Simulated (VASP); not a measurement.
These are LDA (Ceperley-Alder, Perdew-Zunger), VASP's LDA PAW potentials (set 64) (plane waves; VASP) values and carry that method's errors.

Input for VASP

File POSCAR:
```
BN
1
    1.2181976958    -2.1099816152     0.0000000000
    1.2181976958     2.1099816152     0.0000000000
    0.0000000000     0.0000000000     4.7188113204
B N
2 2
Direct
  0.3333330000   0.6666670000   0.2500000000
  0.6666670000   0.3333330000   0.7500000000
  0.6666670000   0.3333330000   0.2500000000
  0.3333330000   0.6666670000   0.7500000000
```

### INCAR
```
ALGO=Normal
EDIFF=1E-6
EDIFFG=-0.02
ENCUT=620
IBRION=2
ISIF=3
ISMEAR=0
LASPH=.True.
LCHARG=.False.
LREAL=.False.
LWAVE=.False.
NELM=100
NSW=40
PREC=Accurate
PSTRESS=450
SIGMA=0.05
SYSTEM=BN
```

### KPOINTS
```
Automatic mesh
0
Gamma
10 10 5
0 0 0
```

POTCAR, in this order: B N (LDA.64 set). Program: vasp_std.

What VASP printed:

OSZICAR:
```
       N       E                     dE             d eps       ncg     rms          rms(c)
DAV:   1     0.611394529326E+02    0.61139E+02   -0.10006E+04  1008   0.150E+03
DAV:   2    -0.385016212417E+02   -0.99641E+02   -0.91468E+02  1412   0.290E+02
DAV:   3    -0.415794338886E+02   -0.30778E+01   -0.30597E+01  1312   0.510E+01
DAV:   4    -0.415965764062E+02   -0.17143E-01   -0.17137E-01  1196   0.422E+00
DAV:   5    -0.415967364664E+02   -0.16006E-03   -0.16004E-03  1256   0.367E-01    0.117E+01
DAV:   6    -0.381140207446E+02    0.34827E+01   -0.81054E+00  1116   0.240E+01    0.525E+00
DAV:   7    -0.377264780481E+02    0.38754E+00   -0.57188E-01  1208   0.657E+00    0.299E+00
DAV:   8    -0.376379047754E+02    0.88573E-01   -0.16939E-01  1200   0.362E+00    0.291E-01
DAV:   9    -0.376367051218E+02    0.11997E-02   -0.49111E-03  1184   0.687E-01    0.163E-01
DAV:  10    -0.376366357648E+02    0.69357E-04   -0.21796E-04  1224   0.161E-01    0.194E-02
DAV:  11    -0.376366365523E+02   -0.78752E-06   -0.19210E-05  1168   0.390E-02    0.146E-02
DAV:  12    -0.376366361051E+02    0.44726E-06   -0.33281E-06  1120   0.163E-02
   1 F= -.30823282E+02 E0= -.30823282E+02  d E =-.308233E+02
```

### OUTCAR
```
------------------------ aborting loop because EDIFF is reached ----------------------------------------
  FORCE on cell =-STRESS in cart. coord.  units (eV):
  Direction    XX          YY          ZZ          XY          YZ          ZX
  --------------------------------------------------------------------------------------
  Total        6.8641059      6.8641144      6.8279134      0.0000000      0.0000000      0.0000000
  in kB      453.3519663    453.3525302    450.9615724      0.0000000      0.0000000      0.0000000
  external PRESSURE =       2.5553563 kB  Pullay stress =     450.0000000 kB
  volume of cell :       24.26
      direct lattice vectors                 reciprocal lattice vectors
     1.218197696 -2.109981615  0.000000000     0.410442412 -0.236968889  0.000000000
     1.218197696  2.109981615  0.000000000     0.410442412  0.236968889  0.000000000
     0.000000000  0.000000000  4.718811320     0.000000000  0.000000000  0.211917776
  FREE ENERGIE OF THE ION-ELECTRON SYSTEM (eV)
  ---------------------------------------------------
  free  energy   TOTEN  =       -37.6366361051 eV

  energy  without entropy=      -37.6366361051  energy(sigma->0) =      -37.63663611
  enthalpy is  TOTEN    =       -30.8232816267 eV   P V=        6.8133544783

 reached required accuracy - stopping structural energy minimisation
```
(Selected blocks of OUTCAR.)

File OUTCAR:
```
 val. band max:        6.8466639160   @ k =   0.2000   0.2000   0.0000

 cond. band min:      10.4336573423   @ k =   0.5000   0.0000   0.4000


 Fermi energy:         7.0696958246

 k-point     1 :       0.0000    0.0000    0.0000
  band No.  band energies     occupation
      1     -13.2424      2.00000
      2     -10.7040      2.00000
      3      -3.0711      2.00000
      4       4.5055      2.00000
      5       4.5055      2.00000
      6       5.1149      2.00000
      7       5.1150      2.00000
      8       5.2773      2.00000
      9      15.8992      0.00000
     10      17.5076      0.00000
     11      17.5077      0.00000
     12      18.7063      0.00000

 k-point     2 :       0.1000    0.0000    0.0000
  band No.  band energies     occupation
      1     -13.0197      2.00000
      2     -10.5226      2.00000
      3      -2.7804      2.00000
      4       3.6422      2.00000
      5       4.0730      2.00000
      6       4.3527      2.00000
      7       4.7415      2.00000
      8       5.4790      2.00000
      9      16.2155      0.00000
     10      17.2626      0.00000
     11      18.1036      0.00000
     12      18.4493      0.00000

 k-point     3 :       0.2000    0.0000    0.0000
  band No.  band energies     occupation
      1     -12.3632      2.00000
      2      -9.9988      2.00000
      3      -1.9205      2.00000
      4       1.5819      2.00000
      5       2.5047      2.00000
      6       3.1256      2.00000
      7       3.8902      2.00000
      8       6.0277      2.00000
      9      15.7532      0.00000
     10      16.6867      0.00000
     11      16.8002      0.00000
     12      19.1325      0.00000

 k-point     4 :       0.3000    0.0000    0.0000
  band No.  band energies     occupation
      1     -11.3174      2.00000
      2      -9.2230      2.00000
      3      -0.7950      2.00000
      4      -0.5416      2.00000
      5       0.2955      2.00000
      6       2.1829      2.00000
...
```

The compound is BN in the hex structure. It was relaxed first under an external pressure of 45 GPa.
